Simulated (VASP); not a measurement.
A convergence study with VASP on NaF (space group no. 225 when undisturbed): a few settings are varied, all else stays as given below, so the limit is that of these other settings. One atom is moved off its site, so that forces are finite.

```xyz
2
Lattice="0.0000 2.3219 2.3219 2.3219 0.0000 2.3219 2.3219 2.3219 0.0000" Properties=species:S:1:pos:R:3 pbc="T T T"
Na     0.0000     0.0000     0.0500
F      2.3219     2.3219     2.3219
```

These are PBE GGA, VASP's PBE PAW potentials (set 64) (plane waves; VASP 6.6.1) values and carry that method's errors. The last row used: 400 eV cut-off, 9×9×9 Γ-centred mesh, Fermi-Dirac smearing of 0.020 eV, potentials Na_pv F.

E is the energy extrapolated to zero smearing (the mean of the free energy and the energy without the entropy term), not the free energy. Pressures include the Pulay stress of the 400 eV cut-off, so read their change with smearing, not their absolute size. Gaps are read on the run's mesh, which can miss a band edge.

```json
[
 {"setting": "SIGMA = 1.0", "E (eV/atom)": "(withheld)", "pressure (GPa)": "(withheld)", "gap on the mesh (eV)": "(withheld)", "irreducible k-points": "75"},
 {"setting": "SIGMA = 0.5", "E (eV/atom)": "(withheld)", "pressure (GPa)": "(withheld)", "gap on the mesh (eV)": "(withheld)", "irreducible k-points": "75"},
 {"setting": "SIGMA = 0.2", "E (eV/atom)": "-4.2923", "pressure (GPa)": "-5.50", "gap on the mesh (eV)": "6.282", "irreducible k-points": "75"},
 {"setting": "SIGMA = 0.1", "E (eV/atom)": "-4.2923", "pressure (GPa)": "-5.50", "gap on the mesh (eV)": "6.282", "irreducible k-points": "75"},
 {"setting": "SIGMA = 0.02", "E (eV/atom)": "-4.2923", "pressure (GPa)": "-5.50", "gap on the mesh (eV)": "6.282", "irreducible k-points": "75"}
]
```

Some entries are withheld; supply them.

- SIGMA = 1.0, E (eV/atom): -4.2521
- SIGMA = 1.0, pressure (GPa): -4.43
- SIGMA = 1.0, gap on the mesh (eV): 6.319
- SIGMA = 0.5, E (eV/atom): -4.2915
- SIGMA = 0.5, pressure (GPa): -5.48
- SIGMA = 0.5, gap on the mesh (eV): 6.283

Left out are rungs that failed or repeat a setting and relaxations that didn't move; long series are thinned to 24 rows.

The structure is a typed NaF crystal (space group no. 225). The cell was not relaxed at this level, it is distorted from the ideal structure.
